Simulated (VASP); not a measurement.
Data:

```
CELL_PARAMETERS angstrom
      1.81494    -3.14356     0.00000
      1.81494     3.14356     0.00000
      0.00000     0.00000     5.59080
ATOMIC_POSITIONS crystal
  Dy 0.33333 0.66667 0.25000
  Dy 0.66667 0.33333 0.75000
```

The numbers are results of PBE GGA, VASP's PBE PAW potentials (set 64) (plane waves; VASP), not measurements. Numerical set-up: 480 eV cut-off, 10×10×6 Γ-centred mesh, first-order Methfessel-Paxton smearing of 0.10 eV, potentials Dy_3.

The 4f electrons are frozen in the core of the lanthanide potential, so the 4f levels and their magnetism are missing. Energy and stress use the plane-wave basis of the starting cell.

Problem. The ions, cell shape and volume at an external pressure of 20.0 GPa are relaxed. Give the cell that the relaxation ends in.

Solution. 
```
CELL_PARAMETERS angstrom
      1.60583    -2.78138     0.00000
      1.60583     2.78138     0.00000
      0.00000     0.00000     5.23189
ATOMIC_POSITIONS crystal
  Dy 0.33333 0.66667 0.25000
  Dy 0.66667 0.33333 0.75000
```
Space group P6_3/mmc (194), at a tolerance of 0.03 Å.

Problem. How do energy and volume change from the first to the last step?

Solution. The energy (σ→0) changes by +439.7 meV/atom and the volume by -26.7 %, in 10 ionic steps.

| step | E(σ→0) (eV) | max force (eV/Å) | pressure (GPa) | volume (Å³) |
|---|---|---|---|---|
| 1 | -9.0756 | 0.000 | 0.09 | 63.80 |
| 2 | -4.8876 | 0.000 | 70.61 | 33.75 |
| 3 | -8.3261 | 0.000 | 18.21 | 47.94 |
| 4 | -8.2363 | 0.000 | 19.75 | 47.18 |
| 5 | -8.1987 | 0.000 | 20.37 | 46.89 |
| 6 | -8.1977 | 0.000 | 20.34 | 46.82 |
| 7 | -8.1824 | 0.000 | 20.21 | 46.63 |
| 8 | -8.1838 | 0.000 | 20.22 | 46.64 |
| 9 | -8.2190 | 0.000 | 19.63 | 46.92 |
| 10 | -8.1961 | 0.000 | 20.00 | 46.74 |

The material is the metal Dy, held in the hcp structure. Real Dy takes other close-packed stackings under such pressure, which weren't tried here. This run relaxes it under an external pressure of 20 GPa. Symmetry was kept, so distortions that lower it aren't found.
